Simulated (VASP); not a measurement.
These are PBEsol GGA, VASP's PBE PAW potentials (set 64) (plane waves; VASP 6.6.1) values and carry that method's errors.

The input files of a VASP run:

### INCAR
```
ENCUT  =  300   ! plane-wave cut-off (eV)
NELM  =  100   ! most electronic steps
LASPH  =  .True.   ! aspherical one-centre terms
ISIF  =  2
PREC  =  Accurate
ALGO  =  Normal   ! blocked Davidson
LWAVE  =  .False.
EDIFF  =  1E-6   ! SCF stop (eV)
SYSTEM  =  TiAl3
SIGMA  =  0.1   ! width (eV)
LREAL  =  .False.   ! projection in real space or not
LMAXMIX  =  4
LCHARG  =  .False.
ISMEAR  =  -1   ! Fermi-Dirac
GGA  =  PS
```

### KPOINTS
```
Automatic mesh
0
gamma
 8 8 8
0 0 0
```

POSCAR:
```
TiAl3
1
   -1.9499000000     1.9499000000     4.3675680000
    1.9499000000    -1.9499000000     4.3675680000
    1.9499000000     1.9499000000    -4.3675680000
Ti Al
1 3
Direct
  0.0000000000   0.0000000000   0.0000000000
  0.5000000000   0.5000000000   0.0000000000
  0.7500000000   0.2500000000   0.5000000000
  0.2500000000   0.7500000000   0.5000000000
```

POTCAR, in this order: Ti_sv Al (PBE.64 set). Program: vasp_std.

The resulting files:

### OSZICAR
```
       N       E                     dE             d eps       ncg     rms          rms(c)
DAV:   1     0.812864939663E+02    0.81286E+02   -0.70935E+03  1668   0.944E+02
DAV:   2    -0.176573622867E+02   -0.98944E+02   -0.97747E+02  1748   0.271E+02
DAV:   3    -0.242419756050E+02   -0.65846E+01   -0.63569E+01  2608   0.633E+01
DAV:   4    -0.243745294283E+02   -0.13255E+00   -0.13231E+00  2028   0.945E+00
DAV:   5    -0.243794655250E+02   -0.49361E-02   -0.49353E-02  2648   0.161E+00    0.108E+01
DAV:   6    -0.231319748625E+02    0.12475E+01   -0.34113E+01  2508   0.447E+01    0.749E+00
DAV:   7    -0.222705954031E+02    0.86138E+00   -0.12852E+01  2208   0.261E+01    0.297E+00
DAV:   8    -0.222179996292E+02    0.52596E-01   -0.18441E+00  2218   0.112E+01    0.179E+00
DAV:   9    -0.221638493066E+02    0.54150E-01   -0.52953E-01  2340   0.570E+00    0.220E-01
DAV:  10    -0.221648998148E+02   -0.10505E-02   -0.84381E-03  2088   0.749E-01    0.269E-01
DAV:  11    -0.221633494660E+02    0.15503E-02   -0.10696E-02  2390   0.745E-01    0.394E-02
DAV:  12    -0.221633650885E+02   -0.15622E-04   -0.17982E-04  2006   0.117E-01    0.228E-02
DAV:  13    -0.221633604499E+02    0.46386E-05   -0.16379E-05  2224   0.389E-02    0.636E-03
DAV:  14    -0.221633598959E+02    0.55401E-06   -0.59348E-06  2034   0.160E-02
   1 F= -.22163360E+02 E0= -.22134038E+02  d E =-.586429E-01
```

OUTCAR:
```
------------------------ aborting loop because EDIFF is reached ----------------------------------------
  FORCE on cell =-STRESS in cart. coord.  units (eV):
  Direction    XX          YY          ZZ          XY          YZ          ZX
  --------------------------------------------------------------------------------------
  Total       -2.6314277     -2.6314277     -2.5909679      0.0000000      0.0000000      0.0000000
  in kB      -63.4713427    -63.4713427    -62.4954316      0.0000000      0.0000000      0.0000000
  external PRESSURE =     -63.1460390 kB  Pullay stress =       0.0000000 kB
  volume of cell :       66.42
      direct lattice vectors                 reciprocal lattice vectors
    -1.949900000  1.949900000  4.367568000     0.000000000  0.256423406  0.114480187
     1.949900000 -1.949900000  4.367568000     0.256423406  0.000000000  0.114480187
     1.949900000  1.949900000 -4.367568000     0.256423406  0.256423406  0.000000000
 POSITION                                       TOTAL-FORCE (eV/Angst)
 -----------------------------------------------------------------------------------
      0.00000      0.00000      0.00000         0.000000     -0.000000     -0.000000
      0.00000      0.00000      4.36757         0.000000     -0.000000     -0.000000
     -0.00000      1.94990      2.18378        -0.000000      0.000000     -0.000000
      1.94990     -0.00000      2.18378        -0.000000      0.000000      0.000000
 -----------------------------------------------------------------------------------
    total drift:                               -0.000000      0.000000      0.000000
  FREE ENERGIE OF THE ION-ELECTRON SYSTEM (eV)
  ---------------------------------------------------
  free  energy   TOTEN  =       -22.1633598959 eV

  energy  without entropy=      -22.1047169748  energy(sigma->0) =      -22.13403844
```
(Selected blocks of OUTCAR.)

### OUTCAR
```
 val. band max:        7.7024617641   @ k =  -0.3750   0.5000   0.2500

 cond. band min:       7.7519437241   @ k =  -0.3750   0.3750   0.3750


 Fermi energy:         7.7141504873

 k-point     1 :       0.0000    0.0000    0.0000
  band No.  band energies     occupation
      1     -48.6472      2.00000
      2     -25.0739      2.00000
      3     -25.0739      2.00000
      4     -24.9942      2.00000
      5      -2.0972      2.00000
      6       4.8840      2.00000
      7       5.1587      2.00000
      8       6.3853      2.00000
      9       6.5278      1.99999
     10       6.5278      1.99999
     11       8.4886      0.00087
     12       9.3335      0.00000
     13       9.3335      0.00000
     14       9.7975      0.00000

 k-point     2 :       0.1250    0.0000   -0.0000
  band No.  band energies     occupation
      1     -48.6471      2.00000
      2     -25.0768      2.00000
      3     -25.0736      2.00000
      4     -24.9939      2.00000
      5      -1.9108      2.00000
      6       4.3271      2.00000
      7       5.5380      2.00000
      8       5.9869      2.00000
      9       6.3513      2.00000
     10       6.6387      1.99996
     11       8.0078      0.10077
     12       8.9063      0.00001
     13       9.6630      0.00000
     14       9.9063      0.00000

 k-point     3 :       0.2500    0.0000   -0.0000
  band No.  band energies     occupation
      1     -48.6467      2.00000
      2     -25.0845      2.00000
      3     -25.0731      2.00000
      4     -24.9934      2.00000
      5      -1.3598      2.00000
      6       3.5297      2.00000
      7       4.5833      2.00000
      8       5.6450      2.00000
      9       6.8523      1.99964
     10       6.8552      1.99963
     11       7.5867      1.56292
     12       8.6639      0.00015
     13       9.6256      0.00000
     14      10.3194      0.00000

 k-point     4 :       0.3750    0.0000    0.0000
  band No.  band energies     occupation
...
```

At this cut-off the stress carries a Pulay error, which pulls relaxed volumes low.

The structure comes from a computed database's TiAl3 entry, with the cell scaled up, so the large negative pressure mostly reflects a stretched cell; how the phase stands against other phases isn't given here. The cell was not relaxed at this level. The run is one of a series of settings (GGA = PS against the base run), some of them coarse on purpose. The electron count is odd and the run is not spin-polarised, which forces a metal.
